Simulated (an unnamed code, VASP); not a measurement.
# MoSO: VASP beside the unnamed code, part 2 of 2

Wanted: the spread between two codes on one cell, functional and k mesh. Of the first pair: The structure shown is the start of the unnamed-code relaxation below; VASP solves that cell, so the two are compared at the walk's first step.

VASP 6.6.1 and the unnamed code.

So far: The structure; the unnamed code: relaxation, PBE; VASP: single point, PBE, start cell, pair 1.

## (3) VASP: single point, PBE, start cell, pair 1 (continued)

Level of this step: PBE, no spin polarisation; plane waves and PAW (Mo_sv, O, S) (VASP).

Numbers of over 12 decimals in the logs are rounded to 6 here.

Parts of OUTCAR (step 3):

```text
ion  position               nearest neighbor table
   1  0.333  0.667  0.300-   3 2.38   3 2.38   2 2.38   2 2.38   3 2.38   2 2.38
   2  0.667  0.333  0.352-   1 2.38   1 2.38   1 2.38
   3  0.667  0.333  0.249-   1 2.38   1 2.38   1 2.38

  LATTYP: Found a hexagonal cell.
 ALAT       =     3.1506100000
 C/A-ratio  =     9.5068485150

 Subroutine GETGRP returns: Found  6 space group operations
 (whereof  6 operations were pure point group operations)

The static configuration has the point symmetry C_3v.

 Found     12 irreducible k-points:

   k-points           NKPTS =     12   k-points in BZ     NKDIM =     12   number of bands    NBANDS=     19

   dimension x,y,z NGX =    24 NGY =   24 NGZ =  224
   dimension x,y,z NGXF=    48 NGYF=   48 NGZF=  448

   ENCUT  =  520.0 eV  38.22 Ry    6.18 a.u.   5.86  5.86 55.69*2*pi/ulx,y,z

   NELECT =      26.0000    total number of electrons

 k-points in reciprocal lattice and weights: Automatic mesh
   0.00000000  0.00000000  0.00000000       0.012
   0.11111111 -0.00000000  0.00000000       0.074
   0.22222222 -0.00000000  0.00000000       0.074
   0.33333333 -0.00000000  0.00000000       0.074
   0.44444444 -0.00000000  0.00000000       0.074
   0.11111111  0.11111111  0.00000000       0.074
   0.22222222  0.11111111  0.00000000       0.148
   0.33333333  0.11111111  0.00000000       0.148
   0.44444444  0.11111111  0.00000000       0.074
   0.22222222  0.22222222  0.00000000       0.074
   0.33333333  0.22222222  0.00000000       0.148
   0.33333333  0.33333333  0.00000000       0.025

 dipolmoment           0.000000      0.000000      0.133997 electrons x Angstroem

 average (electrostatic) potential at core
       1 -86.9127       2 -79.4098       3 -96.3495

 E-fermi :  -4.0495

 k-point     1 :       0.0000    0.0000    0.0000
  band No.  band energies     occupation
    ...
      9      -7.3494      2.00000
     10      -6.2827      2.00000
     11      -6.2708      2.00000
     12      -6.2708      2.00000
     13      -4.7252      2.00000
     14      -3.3392      0.00000
     15      -3.3392      0.00000
     16      -1.6686      0.00000
     17      -1.6685      0.00000
     18       0.0030      0.00000
    ...

 k-point     2 :       0.1111   -0.0000    0.0000
  band No.  band energies     occupation
    ...
      9      -7.2224      2.00000
     10      -6.8276      2.00000
     11      -6.4444      2.00000
     12      -5.9352      2.00000
     13      -4.8756      2.00000
     14      -3.3738      0.00000
     15      -3.2907      0.00000
     16      -1.9634      0.00000
     17      -1.5690      0.00000
     18       0.4591      0.00000
    ...

 k-point     3 :       0.2222   -0.0000    0.0000
  band No.  band energies     occupation
    ...
      9      -7.3371      2.00000
     10      -7.1786      2.00000
     11      -6.5268      2.00000
     12      -6.0277      2.00000
     13      -5.3334      2.00000
     14      -3.2076      0.00000
     15      -3.1793      0.00000
     16      -2.1690      0.00000
     17      -1.3412      0.00000
     18       1.2615      0.00000
    ...

  Total       -5.1265369     -5.1265357     -7.5179340      0.0000000      0.0000000      0.0000000
  in kB      -31.8994773    -31.8994704    -46.7797599      0.0000000      0.0000000      0.0000000
  external PRESSURE =     -36.8595692 kB  Pullay stress =       0.0000000 kB

  energy-cutoff  :      520.00
  volume of cell :      257.48
      direct lattice vectors                 reciprocal lattice vectors
     3.150610000  0.000000000  0.000000000     0.317398853  0.183250333  0.000000000
    -1.575305000  2.728508000  0.000000000     0.000000000  0.366500666  0.000000000
     0.000000000  0.000000000 29.952372000     0.000000000  0.000000000  0.033386337

 POSITION                                       TOTAL-FORCE (eV/Angst)
 -----------------------------------------------------------------------------------
     -0.00000      1.81901      9.00000        -0.000000     -0.000000      5.113532
      1.57531      0.90950     10.53809         0.000000      0.000000     -4.991267
      1.57531      0.90950      7.46191         0.000000      0.000000     -0.122265
 -----------------------------------------------------------------------------------
    total drift:                               -0.000000      0.000032     -0.000412

  FREE ENERGIE OF THE ION-ELECTRON SYSTEM (eV)
  ---------------------------------------------------
  free  energy   TOTEN  =       -22.4734988576 eV

  energy  without entropy=      -22.4734988576  energy(sigma->0) =      -22.47349886

 vacuum level on the upper side and lower side of the slab         3.705         0.885

 total charge
# of ion       s       p       d       tot
------------------------------------------
    1        2.260   6.170   3.699  12.129
    2        1.599   3.150   0.000   4.749
    3        1.361   2.348   0.000   3.709
--------------------------------------------------
tot          5.221  11.668   3.699  20.587

[... 3 further parts left out ...]
```

This run has no spin polarisation, so a moment on Mo, if there is one, isn't seen.

## (4) Comparison

Known differences besides the potentials themselves: the unnamed code cuts the interaction across the vacuum, VASP repeats the sheet with a dipole correction (LDIPOL); the cutoff is 420 eV in the unnamed code and 520 eV in VASP. Total energies have different zeros and are not compared.

Forces (eV/Å; atoms numbered as in POSCAR):

```csv
atom,"unnamed code x, y, z","VASP x, y, z"
Mo1,"0.000, 0.000, 5.154","0.000, 0.000, 5.114"
O2,"0.000, 0.000, -5.022","0.000, 0.000, -4.991"
S3,"0.000, 0.000, -0.132","0.000, 0.000, -0.122"
```

The forces differ by 17 meV/Å r.m.s., which is 0.7 % of the r.m.s. force of 2.382 eV/Å (both taken over all components). Where the cell holds vacuum, a pressure given here is an average over it and none of the material.

## (5) the unnamed code: relaxation, PBE

This run makes the geometry at which the two programs are then compared.

The structure compared here is the end of the unnamed-code relaxation.

This is the run of step 2 again, met here at its other cell.

## (6) VASP: single point, PBE, relaxed cell, pair 2

The same cell, functional, mesh and smearing now go to VASP, with its own data sets.

Input file INCAR:

```
SYSTEM = MoSO
PREC = Accurate
ENCUT = 520
EDIFF = 1E-06
NELM = 120
ISMEAR = -1
SIGMA = 0.02
LREAL = .FALSE.
ALGO = Normal
GGA = PE
NBANDS = 19
LASPH = .TRUE.
LORBIT = 11
LWAVE = .FALSE.
LCHARG = .FALSE.
ISIF = 2
LDIPOL = .TRUE.
IDIPOL = 3
DIPOL = 0.5 0.5 0.301
LVHAR = .TRUE.
GGA_COMPAT = .FALSE.
EFERMI = MIDGAP
NELMDL = -8
```

Input file POSCAR:

```
MoSO
1.0
    3.0000207014      0.0000000000      0.0000000000
   -1.5000103507      2.5980941393      0.0000000000
    0.0000000000      0.0000000000     29.9523716032
Mo O S
1 1 1
Direct
    0.3333333333      0.6666666667      0.3058195924
    0.6666666667      0.3333333333      0.3441686478
    0.6666666667      0.3333333333      0.2514428838
```

Input file KPOINTS:

```
Automatic mesh
0
Gamma
9 9 1
0 0 0
```

The projector-augmented-wave data sets are Mo_sv, O and S (PBE family, release 64).

Started as:

```console
$ mpirun -np 1 vasp_std
```

The program printed:

```text
[... set-up lines as in an earlier step ...]
 entering main loop
       N       E                     dE             d eps       ncg     rms          rms(c)
DAV:   1     0.175595906371E+03    0.17560E+03   -0.13400E+04   632   0.105E+03
DAV:   2    -0.110166000571E+02   -0.18661E+03   -0.18080E+03   635   0.242E+02
DAV:   3    -0.271088597760E+02   -0.16092E+02   -0.16013E+02   647   0.695E+01
DAV:   4    -0.272955182049E+02   -0.18666E+00   -0.18570E+00   610   0.800E+00
[...]
DAV:  25    -0.239520723635E+02   -0.28512E-05   -0.70746E-08   376   0.125E-03    0.242E-04
DAV:  26    -0.239520748429E+02   -0.24794E-05   -0.86018E-08   404   0.952E-04    0.180E-04
DAV:  27    -0.239520755753E+02   -0.73236E-06   -0.11269E-08   320   0.495E-04
   1 F= -.23952076E+02 E0= -.23952076E+02  d E =-.680223E-13
```

From OUTCAR (step 6):

```text
  Total        0.0657716      0.0657716      0.0035729      0.0000000     -0.0000000     -0.0000000
  in kB        0.4513759      0.4513759      0.0245202      0.0000000     -0.0000000     -0.0000000
  external PRESSURE =       0.3090906 kB  Pullay stress =       0.0000000 kB

 POSITION                                       TOTAL-FORCE (eV/Angst)
 -----------------------------------------------------------------------------------
     -0.00000      1.73206      9.16002         0.000000     -0.000000     -0.059761
      1.50001      0.86603     10.30867        -0.000000      0.000000      0.049461
      1.50001      0.86603      7.53131        -0.000000     -0.000000      0.010300
 -----------------------------------------------------------------------------------
    total drift:                               -0.000000      0.000000      0.000109

  FREE ENERGIE OF THE ION-ELECTRON SYSTEM (eV)
  ---------------------------------------------------
  free  energy   TOTEN  =       -23.9520755753 eV

  energy  without entropy=      -23.9520755753  energy(sigma->0) =      -23.95207558

[... 1 part as in an earlier step ...]

[... 2 further parts left out ...]
[key lines of the parts left out:]
E-fermi :  -2.8128
```

## (7) Side by side

Both answers:

```csv
quantity,unnamed code,VASP,difference
gap on the k mesh (eV),1.087,1.086,+0.002
```

Forces (eV/Å; atoms numbered as in POSCAR):

| atom | unnamed code x, y, z | VASP x, y, z |
| --- | --- | --- |
| Mo1 | 0.000, 0.000, 0.000 | 0.000, 0.000, -0.060 |
| O2 | 0.000, 0.000, 0.000 | 0.000, 0.000, 0.049 |
| S3 | 0.000, 0.000, 0.000 | 0.000, 0.000, 0.010 |

The forces differ by 26 meV/Å r.m.s., where the r.m.s. force is 0.000 eV/Å in the unnamed code and 0.026 eV/Å in VASP: the atoms lie near their places of rest in the unnamed code, so a percentage would say little (all taken over all components). A gap on the mesh is an upper bound, since the band edges may lie between its points. Where the cell holds vacuum, a pressure given here is an average over it and none of the material.

## (8) Results

* r.m.s. force difference (single point, PBE, start cell, pair 1): 0.72 % of the r.m.s. force
* r.m.s. force difference (single point, PBE, relaxed cell, pair 2): 26 meV/Å

What this shows: The r.m.s. force difference is 26 meV/Å (single point, PBE, relaxed cell, pair 2), beyond the 12 meV/Å picked in this series as the mark of a large difference. What causes the difference of the single point, PBE, relaxed cell, pair 2 pair stays open here. Such differences can come from data sets, numerical settings and the points named under the comparisons, not from the functional's error against experiment.

[Lines on the potential files, build, host, timing and source positions are cut from VASP's logs without a mark.]

[Logs are printed without paths, hosts, clocks, repeated set-up lines and the standing remarks that a program may print on its own settings, such as how far it seeks lower states.]

[Hosts, paths, dates, database ids (printed as entryN), source tags and the programs' standing remarks are cut or masked in the printed files.]

[VASP runs that did not converge can be left out without a line of their own.]
